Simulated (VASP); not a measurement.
Data:

```
CELL_PARAMETERS angstrom
      2.82869     1.63315     2.31591
     -2.82869     1.63315     2.31591
      0.00000    -3.26629     2.31591
ATOMIC_POSITIONS crystal
  K  0.98575 0.98575 0.98575
  Nb 0.49605 0.49605 0.49605
  O  0.96959 0.47104 0.47104
  O  0.47104 0.96959 0.47104
  O  0.47104 0.47104 0.96959
```

All values below come from PBEsol GGA, VASP's PBE PAW potentials (set 64) (plane waves; VASP). Numerical set-up: 520 eV cut-off, 7×7×7 Γ-centred mesh, Gaussian smearing of 0.010 eV, potentials K_sv Nb_sv O.

Give the direction-averaged independent-particle dielectric function (no local fields, no excitons; a broadening of 0.1 eV leaves a tail below the gap, and fine structure carries the noise of the k-mesh).

| ħω (eV) | ε₁ | ε₂ |
|---|---|---|
| 0.00 | 5.85 | 0.00 |
| 0.40 | 5.88 | 0.00 |
| 0.90 | 5.99 | 0.00 |
| 1.40 | 6.22 | 0.00 |
| 1.90 | 6.61 | 0.00 |
| 2.30 | 7.13 | 0.00 |
| 2.80 | 8.43 | 0.00 |
| 3.30 | 10.46 | 1.80 |
| 3.80 | 7.51 | 8.98 |
| 4.30 | 4.99 | 3.60 |
| 4.70 | 7.03 | 12.45 |
| 5.20 | 0.89 | 8.49 |
| 5.70 | -1.20 | 2.28 |
| 6.20 | 0.88 | 0.95 |
| 6.60 | 2.82 | 0.76 |
| 7.10 | 3.35 | 2.71 |
| 7.60 | 3.50 | 2.17 |
| 8.10 | 1.59 | 3.65 |
| 8.60 | 2.28 | 3.03 |
| 9.00 | 2.12 | 2.38 |
| 9.50 | 2.23 | 6.77 |
| 10.00 | 0.06 | 2.63 |
| 10.50 | 0.01 | 2.89 |
| 11.00 | 0.07 | 2.12 |
ε₂ peaks at 3.6 eV (height 11.2), 4.8 eV (height 18.1), 5.4 eV (height 8.6), 7.9 eV (height 6.1), 9.7 eV (height 6.9); ε₁(0) averages 5.85, so the electronic refractive index below the gap tends to √5.85 = 2.42.

The structure comes from a computed database's KNbO3 entry (R3m); how it stands against other phases isn't given here. It was relaxed first.
